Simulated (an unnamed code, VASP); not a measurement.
## SnSe2 in two plane-wave programs

Wanted: the spread between two codes on one cell, functional and k mesh. Of the first pair: The structure shown is the start of the unnamed-code relaxation below; VASP solves that cell, so the two are compared at the walk's first step.

Program: the unnamed code. Level of theory: plane waves, with VASP 6.6.1 beside it; r2SCAN with D3(BJ). Results are calculated unless marked as measured.

## Step 1: The starting structure

Symmetry: P-3m1, No. 164, trigonal system. The conventional cell has a = 3.830 Å, b = 3.830 Å, c = 6.140 Å, α = 90.00°, β = 90.00°, γ = 120.00°. Nearest to Se lie 3 Sn at 2.72 Å. Sn has 6 Se at 2.72 Å nearest. Farther neighbours and most contacts between anions are not listed.

## Step 2: unnamed code: relaxation, r2SCAN with D3(BJ)

The unnamed code runs on its default PAW (the set named soft_2) files.

The two programs are compared at the cell with which this relaxation starts, whose forces are those of its first step.

Contents of input.yaml:

```yaml
crystal:
  lattice:
    - [3.83, 0.0, 0.0]
    - [-1.915, 3.3168772965, 0.0]
    - [0.0, 0.0, 6.14]
  atoms:
    - { symbol: Se, position: [0.3333333333, 0.6666666667, 0.0] }
    - { symbol: Sn, position: [0.0, 0.0, 0.2589576547] }
    - { symbol: Se, position: [0.6666666667, 0.3333333333, 0.5179153094] }
kpoints:
  mp_grid: { grid: [8, 8, 4] }
scf:
  occupations: { method: fixed }
  max_iter: 120
hamiltonian:
  xc: r2scan
  dispersion: d3bj
output: {}
relax:
  f_tol: 0.01
  max_steps: 40
  cell: { fix: [a, b, angles] }
```

The run is started by

```console
> dft run input.yaml --threads 4 --pin off --max-ram 10240MiB --backend cpu --events-out ev --progress --plain --runs-dir out
```

Numbers of over 12 decimals in the logs are rounded to 6 here.

The program printed:

```text
Warning: the engine holds no damping parameters fitted to this dispersion correction and functional, so the run takes those fitted to r2scan beside the three-body term, which d3bj leaves out (hamiltonian.dispersion, under Limitations)
Engine: dft, x86_64-unknown-linux-gnu
Pseudopotentials: kind: paw
Pseudopotential: Se, paw, valence charge 16, recommended cutoff 500 eV (meta_gga), Se.paw
Pseudopotential: Sn, paw, valence charge 14, recommended cutoff 500 eV (meta_gga), Sn.paw
Functional definition: r2SCAN
  parameter k0 = 0.174
  parameter k1 = 0.065
  parameter a1 = 4.9479
  exchange = r2scan_x(k0 = k0, k1 = k1, a1 = a1)
  correlation = r2scan_c
Crystal: 3 atoms, lattice volume = 78.000 Å³
Basis set: ecut = 500 eV, 1961 PW (Γ), exchange–correlation on 120×120×180 points (64 copies of the dense FFT grid, shifted against one another)
Bands: 28, of which v1, the nominal top of the filled ones, is band 23 counted from 1 (22 counted from 0)
Symmetry: 12 space group operations
Space group: P-3m1 (ITA 164), of the structure as read, at distance tolerance 4.3e-5 Å
k-points: 35 of 256
Non-local potential: Se, projectors of the file, l = 0: 2, l = 1: 2, l = 2: 3, l = 3: 1
Non-local potential: Sn, projectors of the file, l = 0: 2, l = 1: 2, l = 2: 2, l = 3: 2
PAW form: soft (Blöchl's): semilocal exchange-correlation on the pseudo side does not see the compensation charge
PAW frozen core: Se, regenerated for the run's functional (the file was generated under x = pbe(κ = 0.804, μ = 0.219515), c = pbe(β = 0.066725))
PAW frozen core: Sn, regenerated for the run's functional (the file was generated under x = pbe(κ = 0.804, μ = 0.219515), c = pbe(β = 0.066725))
PAW one-centre angular grid: Se, 590 points (default); XC on 160 Gauss nodes
PAW one-centre angular grid: Sn, 590 points (default); XC on 249 of its mesh's 2787 points in the sphere
Initial density: superposition of atomic densities (neutral atoms: chi_scale 0, normalization atom), corrected by the library's trained network
Initial wavefunctions: pseudopotential atomic-orbital guess
Functional: x = r2scan, c = r2scan; τ floored in thin density (d = 2e-4 eV/Å³)
SCF iter   1: F=—  HF=-16996.638202 eV  |F-HF|=—  |Δ(HF+E_count)|=         —  Δρ=6.69e-3  dr2=5.60e-2  dr2_τ=6.61e-3  ethr=1.77e-3  ⟨swp⟩=5.0  Hψ=3573  notcnv=0  defer=104
preconditioner: auto → Resta (q_TF=auto, 2.498 Å⁻¹)  ε∞=2.6  [insulator: Δε(μ)=1.017 eV  Ē_g=16.826 eV  n_scr=22 (ndim 8)  ℏωp=21.4 eV  f_vac=0.060  ε∞_Penn≈2.6]
SCF iter   2: F=—  HF=-16996.650367 eV  |F-HF|=—  |Δ(HF+E_count)|=   1.22e-2  Δρ=3.05e-3  dr2=5.19e-3  dr2_τ=2.34e-4  ethr=1.22e-4  ⟨swp⟩=2.9  Hψ=2049  notcnv=0  defer=104
SCF iter   3: F=—  HF=-16996.650784 eV  |F-HF|=—  |Δ(HF+E_count)|=   4.17e-4  Δρ=1.20e-3  dr2=7.85e-4  dr2_τ=1.46e-5  ethr=1.13e-5  ⟨swp⟩=2.9  Hψ=1763  notcnv=0  defer=70
automatic band count: iteration 3 solves 27 bands in place of 28: the levels show a gap, and the empty bands left out lie too high to hold charge; the band table lists the bands solved (type scf.n_extra_bands for more)
SCF iter   4: F=—  HF=-16996.650877 eV  |F-HF|=—  |Δ(HF+E_count)|=   9.32e-5  Δρ=2.21e-4  dr2=2.27e-5  dr2_τ=9.79e-7  ethr=1.71e-6  ⟨swp⟩=2.0  Hψ=1284  notcnv=0  defer=70
SCF iter   5: F=—  HF=-16996.650885 eV  |F-HF|=—  |Δ(HF+E_count)|=   7.66e-6  Δρ=6.65e-5  dr2=2.28e-6  dr2_τ=5.95e-8  ethr=4.93e-8  ⟨swp⟩=2.0  Hψ=1689  notcnv=0
SCF iter   6: F=-16996.650886 eV  HF=-16996.650886 eV  |F-HF|=1.39e-8  |Δ(HF+E_count)|=   1.60e-6  Δρ=7.78e-6  dr2=5.26e-8  dr2_τ=6.78e-10  ethr=2.17e-10  ⟨swp⟩=3.5  Hψ=3945  notcnv=0
SCF 1 converged in 6 iterations: F = -16996.650886 eV  dr2 = 5.26e-8
  greatest PAW one-centre occupation: 1.000 electrons in one spin orbital (limit 2), on the Se atom at site 2 (counted from 0), in its partial waves of l = 2
relax step   1: F+E_penalty+E_count = -16996.65088621 eV  Δ(F+E_penalty+E_count) = +0.000e0 eV  max|allowed force component| = 2.131e-1 eV/Å  Δτ_max = 0.0000 Å  P = -0.582 GPa  Ω = 78.000 Å³  fix = [a, b, alpha, beta, gamma]  reactions: a -0.460, b -0.460 GPa  (6 SCF iters, dr2 threshold 1.00e-7 eV, accepted)
[...]
relax step   3: F+E_penalty+E_count = -16996.65630233 eV  Δ(F+E_penalty+E_count) = -5.416e-3 eV  max|allowed force component| = 7.624e-3 eV/Å  Δτ_max = 0.0319 Å  P = -0.074 GPa  Ω = 78.695 Å³  energy of the carried Pulay correction = -2.622e-5 eV  fix = [a, b, alpha, beta, gamma]  reactions: a -0.147, b -0.147 GPa  (9 SCF iters, accepted)
[...]
relax step   4: F+E_penalty+E_count = -16996.65640121 eV  Δ(F+E_penalty+E_count) = -9.888e-5 eV  max|allowed force component| = 3.432e-3 eV/Å  Δτ_max = 0.0051 Å  P = -0.089 GPa  Ω = 78.924 Å³  energy of the carried Pulay correction = -3.481e-5 eV  fix = [a, b, alpha, beta, gamma]  reactions: a -0.159, b -0.159 GPa  (6 SCF iters, dr2 threshold 1.25e-8 eV, accepted)
[...]
relax step   5: F+E_penalty+E_count = -16996.65640752 eV  Δ(F+E_penalty+E_count) = -6.313e-6 eV  max|allowed force component| = 8.065e-4 eV/Å  Δτ_max = 0.0012 Å  P = -0.116 GPa  Ω = 79.005 Å³  energy of the carried Pulay correction = -3.785e-5 eV  fix = [a, b, alpha, beta, gamma]  reactions: a -0.177, b -0.177 GPa  (5 SCF iters, dr2 threshold 6.31e-9 eV, accepted)
[...]
relax step   6: F+E_penalty+E_count = -16996.65644781 eV  Δ(F+E_penalty+E_count) = -4.029e-5 eV  max|allowed force component| = 7.863e-4 eV/Å  Δτ_max = 0.0000 Å  P = -0.115 GPa  Ω = 79.005 Å³  fix = [a, b, alpha, beta, gamma]  reactions: a -0.177, b -0.177 GPa  stress off target by 8.01e-3 GPa on what of the cell is left free  SCF on the basis re-selected at this cell (its energy is not comparable with the rows above)  (5 SCF iters)
basis re-selected at this cell: Δ(F+E_penalty+E_count) = -4.029e-5 eV, ΔP = +0.001 GPa vs the last step (what re-selecting the basis moved, of the pressure what is left beyond the Pulay correction that the steps carried, after the strain that the cell walked since its last selection, with what the two solves' SCF thresholds leave and, on support functions, any second-order correction that the steps lacked; it is no measure of the basis error at this ecutwfc). The dense FFT grid was sized anew with the basis: this SCF ran on 30×30×48 points, the steps before it on 30×30×45, so part of this shift can come from that change (see relax.cell in the input reference). [rest of the remark cut]
SCF converged after 5 iterations
Free energy (F): -16996.656448 eV
Harris-Foulkes:  -16996.656448 eV  (|F-HF|=2.18e-11)
Internal energy: -16996.656448 eV  (E = F + TS)
E sigma→0 (E₀):  -16996.656448 eV
Fermi energy:    7.455774 eV
--- Per-component energies (eV) ---
  E_band       = -908.570866
  E_kinetic    = 424.678398
  E_local      = -6113.187012  (includes V_loc(G=0)·N_el)
  E_nonlocal   = -1221.998478
  E_hartree    = 3128.906246
  E_xc         = -569.655762
  E_vxc        = -313.825460  (∫ρ·V_xc dr)
  E_paw        = -8014.915531  (= ΣΔE_a)
  E_vpaw       = 41.258587  (= ΣTr[D̂ρ^β])
  E_aug_tail   = -0.000421  (compensation charges beyond the density's cutoff)
  E_vtau       = 16.690987  (kinetic-family band-sum trace: ∫τ·v_τ [+ j·A + Jᵃ·Aᵃ] dr)
  E_ewald      = -4627.192928
  E_disp       = -0.496739  (pairwise vdW)
  E_core_change = -2.794221  (= ΣΔE_core)
  E_smearing   = -0.000000  (= −TS)
  E_closure    = 0.000000  (closes the sum)
  Σ components = -16996.656448   (vs F -16996.656448, Δ=0.00e0)
--- Forces (eV/Å), atoms counted from 1 ---
  atom   1  Se     0.00000000    -0.00000000    -0.00078631
  atom   2  Sn     0.00000000     0.00000000     0.00000000
  atom   3  Se     0.00000000     0.00000000     0.00078631
  max |Σ_I F_I| component: 2.11e-30 eV/Å
--- Stress (GPa, compression-positive) ---
       -0.177020      -0.000000       0.000000
       -0.000000      -0.177020       0.000000
        0.000000       0.000000       0.008008
  P = ⅓ Tr σ = -0.1153 GPa (-1.153 kbar)
--- Relaxed structure (5 steps of the walk, 4 accepted, 1 SCFs on fresh bases) ---
  F+E_penalty+E_count = -16996.65644781 eV   max|allowed force component| = 7.863e-4 eV/Å   (the final SCF, on the basis selected at the relaxed cell)
  cell:  # Å, volume = 79.0049 Å³
    - [3.830000, 0, 0]
    - [-1.915000, 3.316877, 0]
    - [0, 0, 6.219075]
  atoms:
    - { symbol: Se, position: [0.333333, 0.666667, 0.00621582] }
    - { symbol: Sn, position: [0, 0, 0.258958] }
    - { symbol: Se, position: [0.666667, 0.333333, 0.511699] }
```

The job ended after 11 s (4 threads of Intel Xeon Platinum 8488C (Sapphire Rapids), shared host; peak memory 0.7 GiB).

## Step 3: VASP: single point, r2SCAN with D3(BJ), start cell, pair 1

The same cell, functional and mesh now go to VASP, with its own data sets.

Lines of VASP's logs that name or quote its potential files are left out.

Contents of INCAR:

```
SYSTEM = SnSe2
PREC = Accurate
ENCUT = 440
EDIFF = 1E-06
NELM = 120
ISMEAR = 0
SIGMA = 0.01
LREAL = .FALSE.
ALGO = Normal
METAGGA = R2SCAN
IVDW = 12
VDW_S6 = 1
VDW_S8 = 0.78981345
VDW_A1 = 0.49484001
VDW_A2 = 5.73083694
LASPH = .TRUE.
NBANDS = 19
LORBIT = 11
LWAVE = .FALSE.
LCHARG = .FALSE.
ISIF = 2
GGA_COMPAT = .FALSE.
EFERMI = MIDGAP
LMIXTAU = .TRUE.
KPAR = 2
```

Contents of POSCAR:

```
SnSe2
1.0
    3.8300000000      0.0000000000      0.0000000000
   -1.9150000000      3.3168770000      0.0000000000
    0.0000000000      0.0000000000      6.1400000000
Se Sn
2 1
Direct
    0.3333334338      0.6666668677      0.0000000000
    0.6666667169      0.3333334338      0.5179153094
    0.0000000000      0.0000000000      0.2589576547
```

Contents of KPOINTS:

```
Automatic mesh
0
Gamma
8 8 4
0 0 0
```

Potentials, in the order of the species: Se and Sn_d (PBE family, release 64).

The run is started by

```console
> mpirun -np 2 vasp_std
```

The program printed:

```text
[banner, memory and clock lines left out]
running    2 mpi-ranks, on    1 nodes
 distrk:  each k-point on    1 cores,    2 groups
 distr:  one band on    1 cores,    1 groups

 POSCAR found type information on POSCAR SeSn
 POSCAR found :  2 types and       3 ions
|                                                                             |
|               ----> ADVICE to this user running VASP <----                  |
|                                                                             |
|     You enforced a specific xc type in the INCAR file but a different       |
|     [... a line on the potential file left out ...]
|     I HOPE YOU KNOW WHAT YOU ARE DOING!                                     |
|                                                                             |

 LDA part: xc-table for (None), standard interpolation
 POSCAR, INCAR and KPOINTS ok, starting setup
 FFT: planning ... GRIDC
 FFT: planning ... GRID_SOFT
 FFT: planning ... GRID
 WAVECAR not read
 entering main loop
       N       E                     dE             d eps       ncg     rms          rms(c)
DAV:   1     0.152946172260E+03    0.15295E+03   -0.11665E+04  1345   0.146E+03
DAV:   2    -0.367460701143E+02   -0.18969E+03   -0.18403E+03  1406   0.364E+02
DAV:   3    -0.584007126143E+02   -0.21655E+02   -0.21274E+02  1658   0.116E+02
DAV:   4    -0.590551121989E+02   -0.65440E+00   -0.65359E+00  1588   0.213E+01
DAV:   5    -0.590680449438E+02   -0.12933E-01   -0.12932E-01  1767   0.324E+00    0.574E+00
DAV:   6    -0.564159850290E+02    0.26521E+01   -0.15912E+00  1706   0.186E+01    0.388E+00
DAV:   7    -0.537464179832E+02    0.26696E+01   -0.73724E-01  1396   0.560E+00    0.140E+00
DAV:   8    -0.545387081358E+02   -0.79229E+00   -0.59997E-01  1354   0.563E+00    0.610E-01
DAV:   9    -0.545095012883E+02    0.29207E-01   -0.15181E-01  1372   0.287E+00    0.378E-01
DAV:  10    -0.545751217612E+02   -0.65620E-01   -0.22882E-02  1342   0.117E+00    0.256E-01
DAV:  11    -0.546076996986E+02   -0.32578E-01   -0.53806E-02  1360   0.184E+00    0.163E-01
DAV:  12    -0.546085051391E+02   -0.80544E-03   -0.46017E-03  1501   0.521E-01    0.115E-01
DAV:  13    -0.546095064106E+02   -0.10013E-02   -0.35236E-04  1407   0.177E-01    0.811E-02
DAV:  14    -0.546110408793E+02   -0.15345E-02   -0.14942E-03  1330   0.344E-01    0.250E-02
DAV:  15    -0.546111827067E+02   -0.14183E-03   -0.29720E-04  1408   0.153E-01    0.230E-02
DAV:  16    -0.546111396851E+02    0.43022E-04   -0.13977E-04  1387   0.101E-01    0.231E-02
DAV:  17    -0.546111640193E+02   -0.24334E-04   -0.79386E-06  1528   0.207E-02    0.178E-02
DAV:  18    -0.546111637906E+02    0.22878E-06   -0.12563E-07   790   0.284E-03
   1 F= -.55114652E+02 E0= -.55114652E+02  d E =0.000000E+00
```

[end of part 1 of 2]

[Lines on the potential files, build, host, timing and source positions are cut from VASP's logs without a mark.]

[Logs are printed without paths, hosts, clocks, repeated set-up lines and the standing remarks that a program may print on its own settings, such as how far it seeks lower states.]

[Hosts, paths, dates, database ids (printed as entryN), source tags and the programs' standing remarks are cut or masked in the printed files.]

[VASP runs that did not converge can be left out without a line of their own.]
